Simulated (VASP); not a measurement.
Take Li2S (antifluorite), without spin-orbit terms, in VASP with PAW potentials, and its band gap.

One run gives 3.33 eV. Which level is it?
A) AM05 (own cell)
B) RPBE (own cell)
C) LDA (own cell)
D) r2SCAN+rVV10 (own cell)

A, AM05 (own cell).  The others give 3.78 (r2SCAN+rVV10 (own cell)), 3.57 (RPBE (own cell)), 3.11 (LDA (own cell)).

Only levels that ran to the end are used. Left out are those held back, those with too coarse a band path, GW runs whose mesh misses a band edge, hybrids' fits of cells that aren't cubic and levels without matching references; a question may draw on a part of the rest.

The compound is Li2S in the antifluorite structure.
